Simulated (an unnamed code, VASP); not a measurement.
# Cross-check of AlAs between VASP and the unnamed code

Wanted: the spread between two codes on one cell, functional and k mesh. The cell is taken from a series of runs on this material, whose earlier steps may have relaxed, scaled, displaced or heated it; both programs get it as it stands.

Main program and level: unnamed code; plane waves, with VASP 6.6.1 beside it; HSE06.

### 1. Set-up

The cell holds 2 atoms: 1 Al and 1 As. Its edges and angles: a = 4.057 Å, b = 4.057 Å, c = 24.100 Å, α = 90.0°, β = 90.0°, γ = 120.0°. Vacuum lies along c.

### 2. VASP: single point, HSE06

With cell and atoms fixed, the geometry can't cause a difference; cores, projectors, grids and the points listed under the comparison can.

Lines of VASP's logs that name or quote its potential files are left out.

The run reads the wave functions of an earlier VASP run, which isn't shown here.

INCAR

```
SYSTEM = AlAs
PREC = Accurate
ENCUT = 400
EDIFF = 1E-06
NELM = 100
ISMEAR = 0
SIGMA = 0.01
LREAL = .FALSE.
ALGO = Normal
LHFCALC = .TRUE.
AEXX = 0.25
GGA = PE
HFSCREEN = 0.208
LASPH = .TRUE.
NBANDS = 10
PRECFOCK = Fast
LORBIT = 11
LWAVE = .FALSE.
LCHARG = .FALSE.
NCORE = 4
ISIF = 2
LDIPOL = .TRUE.
IDIPOL = 3
DIPOL = 0.5 0.5 0.5
LVHAR = .TRUE.
```

POSCAR

```
AlAs
1.0
    4.0571401681      0.0000000000      0.0000000000
   -2.0285700841      3.5135864523      0.0000000000
    0.0000000000      0.0000000000     24.1000000000
Al As
1 1
Direct
    0.3333333333      0.6666666667      0.4909460612
    0.6666666667      0.3333333333      0.5090539388
```

KPOINTS

```
Automatic mesh
0
Gamma
3 3 1
0 0 0
```

PAW data sets: Al and As (PBE family, release 64).

The run is started by

```console
$ mpirun -np 4 vasp_std
```

Numbers of over 12 decimals in the logs are rounded to 6 here.

The log of the run:

```text
[banner, memory and clock lines left out]
running    4 mpi-ranks, on    1 nodes
 distrk:  each k-point on    4 cores,    1 groups
 distr:  one band on    4 cores,    1 groups

 POSCAR found type information on POSCAR AlAs
 POSCAR found :  2 types and       2 ions
 LDA part: xc-table for (Slater+PW92), standard interpolation
 found WAVECAR, reading the header
 POSCAR, INCAR and KPOINTS ok, starting setup
 FFT: planning ... GRIDC
 FFT: planning ... GRID_SOFT
 FFT: planning ... GRID
 reading WAVECAR
 the WAVECAR file was read successfully
 initial charge from wavefunction
 entering main loop
       N       E                     dE             d eps       ncg     rms          rms(c)
DAV:   1    -0.966543695644E+01   -0.96654E+01   -0.75569E-01    78   0.497E+00    0.896E+00
DAV:   2    -0.966867840305E+01   -0.32414E-02   -0.83712E-03    78   0.553E-01    0.579E+00
DAV:   3    -0.966729610704E+01    0.13823E-02   -0.10857E-03    92   0.170E-01    0.355E+00
DAV:   4    -0.966685857176E+01    0.43754E-03   -0.41566E-04    76   0.852E-02    0.210E+00
DAV:   5    -0.966671957356E+01    0.13900E-03   -0.95855E-05    86   0.439E-02    0.123E+00
DAV:   6    -0.966667179210E+01    0.47781E-04   -0.20799E-05    76   0.236E-02    0.721E-01
DAV:   7    -0.966665653097E+01    0.15261E-04   -0.73204E-06    92   0.146E-02    0.415E-01
DAV:   8    -0.966665212659E+01    0.44044E-05   -0.25141E-06    84   0.880E-03    0.236E-01
DAV:   9    -0.966665141402E+01    0.71256E-06   -0.86020E-07    90   0.520E-03
   1 F= -.96666514E+01 E0= -.96666514E+01  d E =-.247026E-30
```

OUTCAR, selected parts (step 2):

```text
ion  position               nearest neighbor table
   1  0.333  0.667  0.491-   2 2.38   2 2.38   2 2.38
   2  0.667  0.333  0.509-   1 2.38   1 2.38   1 2.38

  LATTYP: Found a hexagonal cell.
 ALAT       =     4.0571401681
 C/A-ratio  =     5.9401447822

 Subroutine GETGRP returns: Found  6 space group operations
 (whereof  6 operations were pure point group operations)

The static configuration has the point symmetry C_3v.

 Found      3 irreducible k-points:

   k-points           NKPTS =      3   k-points in BZ     NKDIM =      9   number of bands    NBANDS=     10

   dimension x,y,z NGX =    28 NGY =   28 NGZ =  160
   dimension x,y,z NGXF=    56 NGYF=   56 NGZF=  320

   ENCUT  =  400.0 eV  29.40 Ry    5.42 a.u.   6.62  6.62 39.30*2*pi/ulx,y,z

   NELECT =       8.0000    total number of electrons

 k-points in reciprocal lattice and weights: Automatic mesh
   0.00000000  0.00000000  0.00000000       0.111
   0.33333333 -0.00000000  0.00000000       0.667
   0.33333333  0.33333333  0.00000000       0.222

  exchange ACFDT corr.  =         0.00000000  see jH, gK, PRB 81, 115126

 dipolmoment           0.000000      0.000000      0.067802 electrons x Angstroem

 average (electrostatic) potential at core
       1 -80.4530       2 -53.4523

 E-fermi :  -4.3108

 k-point     1 :       0.0000    0.0000    0.0000
  band No.  band energies     occupation
      1     -16.3498      2.00000
      2      -6.6407      2.00000
      3      -5.0859      2.00000
      4      -5.0859      2.00000
      5      -1.8668      0.00000
      6      -0.1073      0.00000
      7       0.8120      0.00000
      8       1.1929      0.00000
      9       1.1929      0.00000
    ...

 k-point     2 :       0.3333   -0.0000    0.0000
  band No.  band energies     occupation
      1     -15.5009      2.00000
      2      -9.0502      2.00000
      3      -6.0163      2.00000
      4      -5.4138      2.00000
      5      -1.1802      0.00000
      6      -0.4650      0.00000
      7       1.4368      0.00000
      8       2.1444      0.00000
      9       2.5844      0.00000
    ...

 k-point     3 :       0.3333    0.3333    0.0000
  band No.  band energies     occupation
      1     -14.8918      2.00000
      2      -9.8279      2.00000
      3      -7.8767      2.00000
      4      -4.3907      2.00000
      5      -1.5665      0.00000
      6       1.3210      0.00000
      7       2.8251      0.00000
      8       3.3726      0.00000
      9       3.4432      0.00000
    ...

  Total       -0.6206646     -0.6206646     -0.0912393      0.0000000      0.0000000      0.0000000
  in kB       -2.8945422     -2.8945422     -0.4255052      0.0000000      0.0000000      0.0000000
  external PRESSURE =      -2.0715299 kB  Pullay stress =       0.0000000 kB

  energy-cutoff  :      400.00
  volume of cell :      343.55
      direct lattice vectors                 reciprocal lattice vectors
     4.057140168  0.000000000  0.000000000     0.246479037  0.142304738  0.000000000
    -2.028570084  3.513586452  0.000000000     0.000000000  0.284609476  0.000000000
     0.000000000  0.000000000 24.100000000     0.000000000  0.000000000  0.041493776

 POSITION                                       TOTAL-FORCE (eV/Angst)
 -----------------------------------------------------------------------------------
     -0.00000      2.34239     11.83180         0.000000      0.000000      0.202177
      2.02857      1.17120     12.26820        -0.000000     -0.000000     -0.202177
 -----------------------------------------------------------------------------------
    total drift:                               -0.000001      0.000001     -0.000095

  FREE ENERGIE OF THE ION-ELECTRON SYSTEM (eV)
  ---------------------------------------------------
  free  energy   TOTEN  =        -9.6666514140 eV

  energy  without entropy=       -9.6666514140  energy(sigma->0) =       -9.66665141

 vacuum level on the upper side and lower side of the slab         1.621         0.760

 total charge
# of ion       s       p       d       tot
------------------------------------------
    1        0.472   0.364   0.000   0.836
    2        1.206   1.701   0.020   2.927
--------------------------------------------------
tot          1.678   2.065   0.020   3.763
```

The k-mesh is coarse for exact exchange; levels may shift by about 0.1 eV on a finer one.

### 3. The unnamed code: single point, HSE06

The unnamed code runs on its PAW soft_1 files.

The same cell, functional and mesh now go to the unnamed code, which takes its cutoff from its data sets.

input.yaml

```yaml
crystal:
  lattice:
    - [4.0571401681, 0.0, 0.0]
    - [-2.0285700841, 3.5135864523, 0.0]
    - [0.0, 0.0, 24.1]
  atoms:
    - { symbol: Al, position: [0.3333333333, 0.6666666667, 0.4909460612] }
    - { symbol: As, position: [0.6666666667, 0.3333333333, 0.5090539388] }
  periodic: [true, true, false]
kpoints:
  mp_grid: { grid: [3, 3, 1] }
  band_path:
    path: [[0.0, 0.0, 0.0], [0.5, 0.0, 0.0], [0.3333333333, 0.3333333333, 0.0]]
    npoints: 1
hamiltonian:
  xc: hse06
  pseudopotentials: { kind: paw, paw: { folder: soft_1 } }
scf:
  occupations: { method: fixed }
  n_extra_bands: 4
  convergence: { dr2_threshold: 1.0e-10 }
output:
  eigenvalues: true
```

The run is started by

```console
$ dft run input.yaml --threads 8 --pin off --max-ram 17510MiB --backend cpu --events-out ev --progress --plain --runs-dir out
```

The log of the run:

```text
scf.n_extra_bands = 4 over 9 filled bands (N_el = 18.0): the run solves 13 bands
Engine: dft, aarch64-unknown-linux-gnu
Pseudopotentials: kind: paw
Pseudopotential: Al, paw, valence charge 3, recommended cutoff 420 eV (normal), soft_1/Al.paw
Pseudopotential: As, paw, valence charge 15, recommended cutoff 420 eV (normal), soft_1/As.paw
Functional definition: HSE06
  parameter a = 0.25
  parameter omega = 0.11/bohr
  exchange = pbe_x - a*pbe_x_sr(omega) + a*exact_x_sr(omega)
  correlation = pbe_c
davidson cushion auto → on  (no smearing: the cushion is to keep the highest requested band from converging to the state above it; pin scf.eigensolver.cushion to override)
Crystal: 2 atoms, lattice volume = 343.548 Å³
Basis set: ecut = 420 eV, 6681 PW (Γ)
Bands: 13, of which v1, the nominal top of the filled ones, is band 9 counted from 1 (8 counted from 0)
Symmetry: 6 space group operations
Space group: P3m1 (ITA 156), of the structure as read, at distance tolerance 7.0e-5 Å
k-points: 3 of 9 (time reversal used)
Non-local potential: Al, projectors of the file, l = 0: 2, l = 1: 2, l = 2: 1
Non-local potential: As, projectors of the file, l = 0: 2, l = 1: 2, l = 2: 3, l = 3: 1
PAW form: soft (Blöchl's): semilocal exchange-correlation on the pseudo side does not see the compensation charge
PAW frozen core: Al, regenerated for the run's functional, and the local potential with it (the file was generated under x = pbe(κ = 0.804, μ = 0.219515), c = pbe(β = 0.066725))
PAW frozen core: As, regenerated for the run's functional, and the local potential with it (the file was generated under x = pbe(κ = 0.804, μ = 0.219515), c = pbe(β = 0.066725))
PAW one-centre angular grid: Al, 110 points (default); XC on 64 Gauss nodes
PAW one-centre angular grid: As, 590 points (default); XC on 64 Gauss nodes
Initial density: superposition of atomic densities (neutral atoms: chi_scale 0, normalization atom)
Initial wavefunctions: pseudopotential atomic-orbital guess
Functional: x = pbe(κ = 0.804, μ = 0.219515), c = pbe(β = 0.066725), warm-up for x = pbe(κ = 0.804, μ = 0.219515) + 0.25 (exact − pbe) at short range (hse, ω = 0.207870 Å⁻¹), c = pbe(β = 0.066725); HSE06 as pw.x's `hse` composes it (authors' and Libxc's form: `xc: wpbeh`)
iter 1 solved again at ethr=1.06e-2 eV; its pass at ethr=1.00e-1 eV (dr2=1.90e0 eV) is discarded
SCF iter   1: F=—  HF=-5393.898526 eV  |F-HF|=—  |Δ(HF+E_count)|=         —  Δρ=1.66e-2  dr2=1.91e0  ethr=1.06e-2  ⟨swp⟩=5.0  Hψ=237  notcnv=0
preconditioner: auto → none  [insulator: Δε(μ)=1.946 eV  Ē_g=9.387 eV  n_scr=12 (ndim 8)  ℏωp=5.7 eV  f_vac=0.769]
SCF iter   2: F=—  HF=-5393.549889 eV  |F-HF|=—  |Δ(HF+E_count)|=   3.49e-1  Δρ=8.15e-3  dr2=8.12e-1  ethr=1.06e-2  ⟨swp⟩=5.0  Hψ=115  notcnv=0  defer=3
SCF iter   3: F=—  HF=-5393.449546 eV  |F-HF|=—  |Δ(HF+E_count)|=   1.00e-1  Δρ=4.99e-3  dr2=3.10e-1  ethr=4.51e-3  ⟨swp⟩=4.3  Hψ=112  notcnv=0  defer=2
SCF iter   4: F=—  HF=-5393.398997 eV  |F-HF|=—  |Δ(HF+E_count)|=   5.05e-2  Δρ=2.51e-3  dr2=4.92e-2  ethr=1.72e-3  ⟨swp⟩=3.7  Hψ=98  notcnv=0  defer=1
iter 5 solved again at ethr=9.56e-6 eV; its pass at ethr=2.73e-4 eV (dr2=1.72e-3 eV) is discarded
SCF iter   5: F=—  HF=-5393.392960 eV  |F-HF|=—  |Δ(HF+E_count)|=   6.04e-3  Δρ=6.29e-4  dr2=1.68e-3  ethr=9.56e-6  ⟨swp⟩=5.3  Hψ=243  notcnv=0
SCF iter   6: F=-5393.392885 eV  HF=-5393.392873 eV  |F-HF|=1.25e-5  |Δ(HF+E_count)|=   8.75e-5  Δρ=1.48e-4  dr2=6.85e-5  ethr=9.36e-6  ⟨swp⟩=3.0  Hψ=96  notcnv=0
SCF 1 stopped early in 6 iterations: F = -5393.392885 eV  dr2 = 6.85e-5
  greatest PAW one-centre occupation: 0.999 electrons in one spin orbital (limit 2), on the As atom at site 1 (counted from 0), in its partial waves of l = 2
Initial density: handed on by an earlier stage of this run
Initial wavefunctions: those handed on with the density
Functional: x = pbe(κ = 0.804, μ = 0.219515) + 0.25 (exact − pbe) at short range (hse, ω = 0.207870 Å⁻¹), c = pbe(β = 0.066725); HSE06 as pw.x's `hse` composes it (authors' and Libxc's form: `xc: wpbeh`)
Exchange kernel: α = 0.2500, screened, ω = 0.2079 Å⁻¹, Wigner–Seitz truncation, v(0) = 992.1722 eV·Å³, q-mesh 3×3×1, nearest image of the exchange supercell L = 12.17 Å, pair-density grid 18×18×96, without the augmentation charges, whose exchange is taken in its separable form by FFT convolution over the k-point mesh (sized by the pseudopotential files, 24×24×162 at the most)
Frozen-core exchange: fock
SCF iter   1: F=—  HF=-5395.039557 eV  |F-HF|=—  |Δ(HF+E_count)|=         —  Δρ=1.70e-3  dr2=1.59e-2  ethr=3.81e-6  ⟨swp⟩=12.0  Hψ=245  notcnv=0
preconditioner: auto → none  [insulator: Δε(μ)=2.532 eV  Ē_g=9.681 eV  n_scr=12 (ndim 8)  ℏωp=5.7 eV  f_vac=0.786]
SCF iter   2: F=—  HF=-5395.030651 eV  |F-HF|=—  |Δ(HF+E_count)|=   8.91e-3  Δρ=6.36e-4  dr2=6.58e-3  ethr=3.81e-6  ⟨swp⟩=7.0  Hψ=177  notcnv=0
[...]
SCF iter   6: F=—  HF=-5395.034008 eV  |F-HF|=—  |Δ(HF+E_count)|=   1.37e-6  Δρ=3.11e-6  dr2=8.81e-6  ethr=3.27e-8  ⟨swp⟩=4.0  Hψ=113  notcnv=0
SCF iter   7: F=-5395.034081 eV  HF=-5395.034082 eV  |F-HF|=1.50e-6  |Δ(HF+E_count)|=   7.44e-5  Δρ=2.48e-5  dr2=2.79e-6  ethr=1.41e-10  ⟨swp⟩=9.3  Hψ=227  notcnv=0  defer=4
SCF 2 stopped early in 7 iterations: F = -5395.034081 eV  dr2 = 2.79e-6
hybrid outer 1: dexx = +5.518e-3 eV, tail = 3.50e-5 eV
Exchange kernel: α = 0.2500, screened, ω = 0.2079 Å⁻¹, Wigner–Seitz truncation, v(0) = 992.1722 eV·Å³, q-mesh 3×3×1, nearest image of the exchange supercell L = 12.17 Å, pair-density grid 18×18×96, without the augmentation charges, whose exchange is taken in its separable form by FFT convolution over the k-point mesh (sized by the pseudopotential files, 24×24×162 at the most)
Frozen-core exchange: fock
SCF iter   1: F=—  HF=-5395.034331 eV  |F-HF|=—  |Δ(HF+E_count)|=         —  Δρ=1.96e-5  dr2=1.13e-6  ethr=9.73e-7  ⟨swp⟩=2.3  Hψ=91  notcnv=0
preconditioner: auto → none  [insulator: Δε(μ)=2.541 eV  Ē_g=9.654 eV  n_scr=12 (ndim 8)  ℏωp=5.7 eV  f_vac=0.787]
iter 2 solved again at ethr=5.20e-10 eV; its pass at ethr=6.03e-9 eV (dr2=9.36e-8 eV) is discarded
SCF iter   2: F=—  HF=-5395.034332 eV  |F-HF|=—  |Δ(HF+E_count)|=   4.69e-7  Δρ=6.60e-6  dr2=1.37e-7  ethr=5.20e-10  ⟨swp⟩=4.0  Hψ=262  notcnv=0  defer=1
SCF iter   3: F=—  HF=-5395.034331 eV  |F-HF|=—  |Δ(HF+E_count)|=   7.21e-8  Δρ=2.67e-6  dr2=5.45e-8  ethr=5.20e-10  ⟨swp⟩=3.3  Hψ=130  notcnv=0
SCF iter   4: F=—  HF=-5395.034332 eV  |F-HF|=—  |Δ(HF+E_count)|=   2.70e-7  Δρ=2.29e-6  dr2=3.41e-8  ethr=5.44e-11  ⟨swp⟩=5.7  Hψ=170  notcnv=0  defer=3
SCF iter   5: F=—  HF=-5395.034332 eV  |F-HF|=—  |Δ(HF+E_count)|=   8.39e-9  Δρ=3.12e-7  dr2=1.09e-9  ethr=5.44e-11  ⟨swp⟩=4.0  Hψ=122  notcnv=0
SCF iter   6: F=—  HF=-5395.034332 eV  |F-HF|=—  |Δ(HF+E_count)|=   4.39e-9  Δρ=2.50e-7  dr2=1.85e-10  ethr=3.26e-12  ⟨swp⟩=5.0  Hψ=148  notcnv=0  defer=4
SCF iter   7: F=-5395.034332 eV  HF=-5395.034332 eV  |F-HF|=7.28e-12  |Δ(HF+E_count)|=  7.82e-11  Δρ=5.13e-8  dr2=2.53e-11  ethr=1.00e-12  ⟨swp⟩=4.0  Hψ=111  notcnv=0
SCF 3 converged in 7 iterations: F = -5395.034332 eV  dr2 = 2.53e-11
hybrid outer 2: dexx = +3.714e-7 eV, tail = 8.53e-9 eV, Δε = 4.02e-3 eV (about 1.14e-4 eV left of the loop's levels)
NSCF: frozen V_eff on 3 k-points
hybrid SCF converged: 2 outer / 14 inner (+6 warm-up), last move |dexx| = 3.71e-7 eV, tail = 8.53e-9 eV
Stability not checked: this state was not tested for a lower state beside it, because the functional holds exact exchange (a hybrid, or Hartree-Fock), whose exchange loop this test does not read (fock_operator; see scf.lower_state_search)
Free energy (F): -5395.034332 eV
Frozen-core exchange: fock
Harris-Foulkes:  -5395.034332 eV  (|F-HF|=7.28e-12)
Internal energy: -5395.034332 eV  (E = F + TS)
E sigma→0 (E₀):  -5395.034332 eV
Fermi energy:    -5.569199 eV
--- Per-component energies (eV) ---
  E_band       = -512.038431
  E_kinetic    = 118.339153
  E_local      = -13448.493713  (includes V_loc(G=0)·N_el)
  E_nonlocal   = -385.084948
  E_hartree    = 6732.636925
  E_xc         = -86.975113
  E_vxc        = -81.905807  (∫ρ·V_xc dr)
  E_exx        = -64.607147  (= α·E_x^exact, valence–valence)
  E_paw        = -2437.951228  (= ΣΔE_a)
  E_vpaw       = -50.952885  (= ΣTr[D̂ρ^β])
  E_aug_tail   = -0.000008  (compensation charges beyond the density's cutoff)
  E_ewald      = 4177.906832
  E_core_change = -0.805085  (= ΣΔE_core)
  E_smearing   = -0.000000  (= −TS)
  E_closure    = -0.000000  (closes the sum)
  Σ components = -5395.034332   (vs F -5395.034332, Δ=-9.09e-13)
--- Band table (eV) ---
  k-point 0: bands = [... 5 lower, -17.4957, -7.8247, -6.2590, -6.2590, -3.0284, -1.2629, -0.1297, 0.0169]
  k-point 1: bands = [... 5 lower, -16.6492, -10.2129, -7.1880, -6.5943, -2.3555, -1.6452, 0.2770, 1.1417]
  k-point 2: bands = [... 5 lower, -16.0426, -10.9825, -9.0533, -5.5692, -2.7436, 0.1217, 1.6450, 2.1842]
  the weakly bound empty levels are not read free of the cell's end (exact_exchange)
```

Elapsed: 8.3 s, on 8 threads of Arm Neoverse V1, shared host; peak memory 0.85 GiB.

### 4. Side by side

Known differences besides the potentials themselves: exact exchange at q = 0 is treated differently, which shows on coarse meshes; VASP keeps PBE cores, the unnamed code makes them for the functional; fixed occupations in the unnamed code, narrow Gaussian smearing in VASP; the unnamed code cuts the interaction across the vacuum, VASP repeats the sheet with a dipole correction (LDIPOL); the data sets hold 18 valence electrons in the unnamed code (on its PAW soft_1 files) and 8 in VASP; the cutoff is 420 eV in the unnamed code and 400 eV in VASP; VASP takes a coarser grid for exact exchange (PRECFOCK = Fast). Total energies have different zeros and are not compared.

The two programs side by side:

| quantity | unnamed code | VASP | difference |
| --- | --- | --- | --- |
| gap on the k mesh (eV) | 2.541 | 2.524 | +0.017 |

A gap on the mesh is an upper bound, since the band edges may lie between its points. Where the cell holds vacuum, a pressure given here is an average over it and none of the material.

### 5. Summary of results

| Quantity | Value |
| --- | --- |
| difference in gap on the k mesh (single point, HSE06) | 0.017 eV |

In words: The difference in gap on the k mesh is 0.017 eV (single point, HSE06), within the 0.08 eV picked in this series as the mark of a large difference. The data sets hold unlike numbers of valence electrons (18 in the unnamed code and 8 in VASP), so part of the differences may come from the potentials. Such differences can come from data sets, numerical settings and the points named under the comparisons, not from the functional's error against experiment.

[Lines on the potential files, build, host, timing and source positions are cut from VASP's logs without a mark.]

[Logs are printed without paths, hosts, clocks, repeated set-up lines and the standing remarks that a program may print on its own settings, such as how far it seeks lower states.]

[Hosts, paths, dates, database ids (printed as entryN), source tags and the programs' standing remarks are cut or masked in the printed files.]

[VASP runs that did not converge can be left out without a line of their own.]
